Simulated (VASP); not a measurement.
Method: HSE06 screened hybrid, VASP's PBE PAW potentials (set 64) (plane waves; VASP).

A VASP calculation is set up with these files.

### INCAR
```
# general
SYSTEM    =  Al32FO47
PREC      =  Normal
ENCUT     =  400   # plane-wave cut-off (eV)
LREAL     =  Auto   # projection in real space or not
LASPH     =  .True.   # aspherical one-centre terms
ISYM      =  0

# electronic loop
EDIFF     =  1E-5   # SCF stop (eV)
NELM      =  50
NELMIN    =  4
ALGO      =  Normal   # blocked Davidson

# smearing
ISMEAR    =  0
SIGMA     =  0.05

# functional
GGA       =  PE
LHFCALC   =  .True.
AEXX      =  0.25
HFSCREEN  =  0.2   # 1/Angstrom
PRECFOCK  =  Fast

# spin
ISPIN     =  2   # spin-polarised
NUPDOWN   =  1

# ions
ISIF      =  0

# output
LWAVE     =  .False.
LCHARG    =  .False.
LORBIT    =  10
```

**KPOINTS**
```
Automatic mesh
0
Gamma
1 1 1
0 0 0
```

POSCAR:
```
Al32FO47
10.3559090
  0.4639892065   0.2678843547   0.8443648935
 -0.4639892065   0.2678843547   0.8443648935
  0.0000000000  -0.5357685163   0.8443648935
Al O F
32 47 1
Direct
  0.0736898738   0.0744074235   0.0734576055
  0.4215477496   0.4360213305   0.4111873526
  0.1741351802   0.1741033990   0.1806195778
  0.3221995314   0.3225372724   0.3226276411
  0.0775530062   0.0728077114   0.5735564758
  0.4277589870   0.4281075259   0.9267989128
  0.1769894741   0.1769428159   0.6756195356
  0.3142729441   0.3287328648   0.8384100056
  0.0725620793   0.5742641705   0.0752193271
  0.4275988065   0.9249253505   0.4257651922
  0.1761154093   0.6777746518   0.1742942600
  0.3250959755   0.8239963637   0.3230163466
  0.0731766846   0.5741709997   0.5739408655
  0.4258003159   0.9285603885   0.9253565489
  0.1761423489   0.6771407264   0.6754584926
  0.3249666053   0.8239937442   0.8231135380
  0.5742174937   0.0734359119   0.0739023545
  0.9263636109   0.4253970709   0.4264324404
  0.6768888514   0.1761644035   0.1756489812
  0.8218529505   0.3246555030   0.3241104426
  0.5813479227   0.0621761612   0.5693612622
  0.9264076942   0.4253323365   0.9263196857
  0.6882042250   0.1689444356   0.6801685752
  0.8253805963   0.3227552904   0.8237301979
  0.5762851599   0.5761946224   0.0688146939
  0.9288904739   0.9251907678   0.4247653078
  0.6759511699   0.6766643943   0.1759659701
  0.8249440385   0.8223236972   0.3233916773
  0.5733906509   0.5733302705   0.5738233063
  0.9281515645   0.9253954478   0.9261437588
  0.6774230563   0.6727886497   0.6760078591
  0.8251514029   0.8215477176   0.8247858099
  0.4726914888   0.2777136471   0.1247466220
  0.0264948381   0.2209167592   0.3774431575
  0.1245882930   0.4720192244   0.2780469805
  0.3753806033   0.0282111176   0.2217565555
  0.2793942717   0.1243440139   0.4713355903
  0.2208037740   0.3740071652   0.0329487319
  0.0290533315   0.2216268436   0.8746640699
  0.1253291440   0.4714860339   0.7789827082
  0.3773995634   0.0322044510   0.7187402820
  0.2781984189   0.1270831716   0.9709127022
  0.2229732789   0.3763802321   0.5260817729
  0.4723898077   0.7790520334   0.1235405148
  0.0299539497   0.7215956809   0.3736695152
  0.1255908188   0.9721217081   0.2780479231
  0.3763901620   0.5295478201   0.2165318843
  0.2787909254   0.6251380767   0.4703232163
  0.2227589176   0.8764284542   0.0265364182
  0.4723495628   0.7777932720   0.6248298928
  0.0288772624   0.7203762998   0.8757840142
  0.1269651062   0.9717999428   0.7779317339
  0.3740022369   0.5272641840   0.7233600423
  0.2783555536   0.6257782951   0.9714203370
  0.2229569612   0.8744310413   0.5278709987
  0.9712394101   0.2781263265   0.1258924564
  0.5278950347   0.2225741170   0.3769122317
  0.6232177665   0.4721096917   0.2787279407
  0.8749690624   0.0284108294   0.2225723049
  0.7723464931   0.1265962256   0.4752479325
  0.7221290322   0.3749860425   0.0277737979
  0.9726258519   0.2779474739   0.6246911703
  0.5277998300   0.2223473579   0.8726475820
  0.6259506372   0.4709572317   0.7782505670
  0.8806504043   0.0243746889   0.7224089525
  0.7786293840   0.1246481923   0.9711270236
  0.7183126505   0.3729362773   0.5307959185
  0.9721324377   0.7782231311   0.1248048859
  0.5286103465   0.7212094303   0.3748591148
  0.6256832113   0.9717522105   0.2784279391
  0.8738744667   0.5276864465   0.2229345052
  0.7784395342   0.6234824367   0.4716125981
  0.7220438907   0.8753154563   0.0269808754
  0.9720250751   0.7783256823   0.6247718154
  0.5295218856   0.7239902169   0.8719837823
  0.6238559396   0.9780319138   0.7742010822
  0.8759247808   0.5273616397   0.7215114172
  0.7782655760   0.6247545776   0.9714464905
  0.7260582076   0.8696371615   0.5271307066
  0.4579789879   0.2923783552   0.6248472450
```

POTCAR, in this order: Al O F (PBE.64 set). Program: vasp_gam. Read from the step before: WAVECAR. The INCAR's line for the spin-polarised start is left out here.

Output

OSZICAR:
```
       N       E                     dE             d eps       ncg     rms          rms(c)
DAV:   1    -0.716924707001E+03   -0.71692E+03   -0.17648E+01  1072   0.887E+00    0.358E+01
DAV:   2    -0.717069098010E+03   -0.14439E+00   -0.63218E-01  1160   0.181E+00    0.292E+01
DAV:   3    -0.717041416545E+03    0.27681E-01   -0.35645E-02  1068   0.417E-01    0.191E+01
DAV:   4    -0.717032939039E+03    0.84775E-02   -0.57827E-03  1072   0.167E-01    0.116E+01
DAV:   5    -0.717029881027E+03    0.30580E-02   -0.88001E-04  1072   0.785E-02    0.692E+00
DAV:   6    -0.717028832657E+03    0.10484E-02   -0.41616E-04  1072   0.566E-02    0.406E+00
DAV:   7    -0.717028491329E+03    0.34133E-03   -0.12118E-04  1072   0.289E-02    0.236E+00
DAV:   8    -0.717028379986E+03    0.11134E-03   -0.39978E-05   848   0.168E-02    0.137E+00
DAV:   9    -0.717028345783E+03    0.34203E-04   -0.16558E-05   696   0.112E-02    0.798E-01
DAV:  10    -0.717028336092E+03    0.96917E-05   -0.61606E-06   576   0.644E-03
   1 F= -.71702834E+03 E0= -.71702834E+03  d E =-.371331E-12  mag=     1.0000
```

File OUTCAR:
```
------------------------ aborting loop because EDIFF is reached ----------------------------------------
  volume of cell :      699.36
      direct lattice vectors                 reciprocal lattice vectors
     4.805030000  2.774186000  8.744166000     0.104057623  0.060077697  0.038120650
    -4.805030000  2.774186000  8.744166000    -0.104057623  0.060077697  0.038120650
     0.000000000 -5.548370000  8.744166000     0.000000000 -0.120155395  0.038120664
 POSITION                                       TOTAL-FORCE (eV/Angst)
 -----------------------------------------------------------------------------------
     -0.00345      0.00328      1.93731        -0.006247     -0.002368      0.021965
     -0.06955      0.09764     11.09422        -0.045928      0.038551     -0.049835
      0.00015     -0.03607      4.62442         0.000015     -0.015689     -0.018464
     -0.00162     -0.00144      8.45880        -0.006907     -0.001668      0.008552
      0.02280     -2.76517      6.33005         0.009570      0.006143      0.026336
     -0.00167     -2.76789     15.58792        -0.006402     -0.002586      0.006740
      0.00022     -2.76671      9.00257        -0.004367     -0.005785     -0.017722
     -0.06948     -2.86799     12.95375        -0.042875     -0.024146      0.047396
     -2.41069      1.37707      6.31369        -0.013489     -0.006603      0.031134
     -2.38967      1.38985     15.54966         0.008094      0.009026     -0.032824
     -2.41049      1.40180      8.99061        -0.010101      0.008136     -0.029110
     -2.39723      1.39558     12.87236         0.000074     -0.009305      0.028271
     -2.40729     -1.38857     10.67915        -0.012965      0.016540      0.021048
     -2.41578     -1.37697     19.93423        -0.007827     -0.003163     -0.024629
     -2.40731     -1.38053     13.36757        -0.010205     -0.011462     -0.019317
     -2.39784     -1.37951     17.24414         0.010899     -0.018783      0.019047
      2.40627      1.38667      6.30940         0.016913     -0.006851      0.027376
      2.40716      1.38403     15.54882         0.008131      0.017840     -0.015805
      2.40600      1.39196      8.99514         0.015293      0.011252     -0.028135
      2.38905      1.38234     12.85934        -0.014659     -0.003698      0.012488
      2.49464     -1.37377     10.60567         0.056601      0.012922     -0.031234
      2.40768     -1.38959     19.91973        -0.000028     -0.006674     -0.029752
      2.49506     -1.39594     13.44256         0.043131      0.000512      0.030197
      2.41513     -1.38522     17.24232         0.010314     -0.013953      0.038690
      0.00044      2.81538     10.67920         0.000139      0.005079      0.028300
      0.01778      2.78681     19.92661         0.015799      0.014881     -0.045406
     -0.00343      2.77608     13.36617        -0.002643     -0.007046     -0.022045
      0.01259      2.77553     17.23177        -0.001315     -0.005435      0.026598
      0.00029     -0.00257     15.04472        -0.004161      0.007821      0.022113
      0.01324      0.00350     24.30608        -0.006845     -0.002870     -0.028322
      0.02227     -0.00500     17.71760         0.010834      0.008438     -0.023821
      0.01732     -0.00797     21.61107         0.026077     -0.014446      0.037126
      0.93687      1.38962      7.65247         0.039576      0.000386     -0.009558
     -0.93420     -1.40783      5.46383        -0.037537     -0.003566      0.007040
     -1.66942      0.11239      7.64812         0.000008      0.029763     -0.017379
      1.66816     -0.11075      5.46815         0.013667     -0.046981      0.000067
      0.74502     -1.49510      7.65179        -0.033816     -0.042326     -0.009335
     -0.73615      1.46730      5.48923         0.029556      0.071662     -0.056101
     -0.92532     -4.15753      9.84020        -0.054294      0.009605      0.007536
     -1.66329     -2.66641     12.03021        -0.023412      0.016234      0.024503
      1.65867     -2.85152      9.86643         0.047350     -0.028589      0.000213
      0.72611     -4.26266     12.03367        -0.034338     -0.042037      0.022328
     -0.73713     -1.25618      9.84099         0.029134      0.059351      0.007790
     -1.47352      2.78628     12.02307         0.033875      0.002959     -0.004875
     -3.32336      0.01168      9.83910        -0.033099     -0.005994     -0.002997
     -4.06761      1.50255     12.02988        -0.028783      0.033034      0.010135
     -0.73593      1.31184      9.81506         0.022641     -0.074097      0.051812
     -1.66421     -0.10186     12.01669        -0.019440     -0.027360     -0.020264
     -3.14090      2.90212      9.84352         0.020686      0.045169      0.010433
     -1.46767      0.00134     16.39507         0.054939      0.006095      0.010919
     -3.32267     -2.78061     14.20960        -0.040870      0.006752      0.000091
     -4.05946     -1.26807     16.41015        -0.017519      0.051712     -0.004590
     -0.73643     -1.51319     14.20600         0.021493     -0.058159      0.000478
     -1.66938     -2.88156     16.40016         0.002468     -0.031204      0.014735
     -3.13035      0.11553     14.21153         0.022492      0.033845      0.008314
      3.33043      2.76748     12.02549         0.048197     -0.000581      0.004727
      1.46708     -0.00931      9.85801        -0.043741      0.006605      0.008247
      0.72608      1.49216     12.01497        -0.031202      0.052010     -0.023086
      4.06774      1.27123      9.84551         0.029740     -0.022167      0.003953
      3.10285     -0.14302     12.01615        -0.013972     -0.043614      0.006355
      1.66803      2.88950      9.83622         0.016862      0.054640     -0.000399
      3.33795      0.00331     16.39762         0.051418     -0.009636     -0.016369
      1.46771     -2.76072     14.18999        -0.049785     -0.007052     -0.002444
      0.74475     -1.27500     16.39670        -0.034440      0.046437      0.001863
      4.11443     -1.49748     14.23055        -0.007992     -0.035217      0.005678
      3.14240     -2.88231     16.39010        -0.015218     -0.026157      0.008281
      1.65954      0.08228     14.18343         0.048152      0.020918     -0.007590
      0.93174      4.16335     16.39671         0.060992      0.004429     -0.003697
     -0.92544      1.38738     14.20646        -0.054236      0.000402      0.010962
     -1.66287      2.88676     16.40286        -0.012946      0.026627     -0.015052
      1.66344      2.65127     14.20486         0.027116     -0.047146     -0.005110
      0.74457      1.27251     16.38250        -0.009451     -0.047199     -0.001688
     -0.73647      4.28167     14.20350         0.024949      0.025081     -0.005264
      0.93073      1.38933     20.76847         0.037083     -0.003362     -0.000040
     -0.93443     -1.36061     18.58569        -0.035187     -0.001283     -0.017363
     -1.70183      0.14838     20.77692        -0.017376      0.035952     -0.006528
      1.67486     -0.11023     18.57959         0.020799     -0.044074      0.004094
      0.73762     -1.49771     20.76273        -0.029895     -0.023987     -0.011397
     -0.68990      1.50204     18.56234        -0.027911      0.033541      0.000356
      0.79572     -1.38525     12.02502        -0.031651      0.003969     -0.006744
 -----------------------------------------------------------------------------------
    total drift:                                0.009040     -0.004828     -0.017201
  FREE ENERGIE OF THE ION-ELECTRON SYSTEM (eV)
  ---------------------------------------------------
  free  energy   TOTEN  =      -717.0283360917 eV

  energy  without entropy=     -717.0283360917  energy(sigma->0) =     -717.02833609

  exchange ACFDT corr.  =         0.00000000  see jH, gK, PRB 81, 115126

 total charge

# of ion       s       p       d       tot
------------------------------------------
    1        0.349   0.391   0.000   0.740
    2        0.355   0.395   0.000   0.750
    3        0.350   0.393   0.000   0.743
    4        0.352   0.391   0.000   0.743
    5        0.349   0.396   0.000   0.745
    6        0.352   0.391   0.000   0.743
    7        0.348   0.389   0.000   0.737
    8        0.355   0.395   0.000   0.750
...
```
(Selected blocks of OUTCAR.)

File OUTCAR:
```
 val. band max:       11.7128854191   @ k =   0.0000   0.0000   0.0000

 cond. band min:      12.1536663068   @ k =   0.0000   0.0000   0.0000


 Fermi energy:        12.0080592036

 spin component 1

 k-point     1 :       0.0000    0.0000    0.0000
  band No.  band energies     occupation
      1     -21.4827      1.00000
      2     -16.1130      1.00000
      3     -15.1895      1.00000
      4     -15.1093      1.00000
      5     -15.0874      1.00000
      6     -15.0246      1.00000
      7     -14.9870      1.00000
      8     -14.9794      1.00000
      9     -14.9659      1.00000
     10     -14.9642      1.00000
     11     -14.9485      1.00000
     12     -14.9361      1.00000
     13     -14.7724      1.00000
     14     -14.3656      1.00000
     15     -14.2831      1.00000
     16     -14.2389      1.00000
     17     -14.1006      1.00000
     18     -14.0945      1.00000
     19     -14.0428      1.00000
     20     -13.9445      1.00000
     21     -13.8862      1.00000
     22     -13.8826      1.00000
     23     -13.8098      1.00000
     24     -13.7131      1.00000
     25     -13.6653      1.00000
     26     -13.6375      1.00000
     27     -13.6325      1.00000
     28     -13.5661      1.00000
     29     -13.5599      1.00000
     30     -13.5457      1.00000
     31     -13.5281      1.00000
     32     -13.5266      1.00000
     33     -13.5163      1.00000
     34     -13.5064      1.00000
     35     -13.4963      1.00000
     36     -13.4222      1.00000
     37     -13.4075      1.00000
     38     -13.4068      1.00000
     39     -13.3856      1.00000
     40     -13.3832      1.00000
     41     -13.3760      1.00000
     42     -13.3712      1.00000
     43     -13.3697      1.00000
     44     -13.2621      1.00000
     45     -13.2277      1.00000
     46     -13.1847      1.00000
     47     -13.1447      1.00000
     48     -13.1400      1.00000
     49      -3.1736      1.00000
...
```

The supercell is sampled at Γ alone, which is coarse: total energies, pressure and levels can be off, energies of defects by several tenths of an eV. The run has a spin-polarised start.

The cell is a neutral supercell of corundum Al2O3 with one oxygen replaced by fluorine (F_O4). Fluorine brings one electron more than oxygen, which here fills a spin-up level spread over the cell. The "val. band max" in the output is this level, not the host's valence band edge, so its distance to the "cond. band min" is not the band gap of Al2O3. The cell's shape comes from a PBE relaxation.
